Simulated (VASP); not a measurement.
Energy against volume of TaC (rock salt). Calculation: PW91 GGA, VASP's PBE PAW potentials (set 64) (plane waves; VASP 6.6.1). Settings: 520 eV cut-off, 14×14×14 Γ-centred mesh, first-order Methfessel-Paxton smearing of 0.10 eV, potentials Ta_pv C.

```json
[
 {"V (Å³/atom)": "10.944", "E (eV/atom)": "-11.05769"},
 {"V (Å³/atom)": "11.282", "E (eV/atom)": "-11.06855"},
 {"V (Å³/atom)": "11.621", "E (eV/atom)": "-11.05893"},
 {"V (Å³/atom)": "11.959", "E (eV/atom)": "-11.03180"}
]
```

Problem. Fit these four points and predict the energy of the run at 10.605 Å³/atom.

Solution. A cubic in V^(−2/3), the third-order Birch-Murnaghan form, passes through the four points with V0 = 11.28 Å³/atom and B0 = 322 GPa, and gives -11.0229 eV/atom there. The run gave -11.0229 eV/atom, +0.0 meV/atom from the fit; all five points give B0 = 322 GPa.

The compound is TaC in the rock salt structure. It was relaxed first.
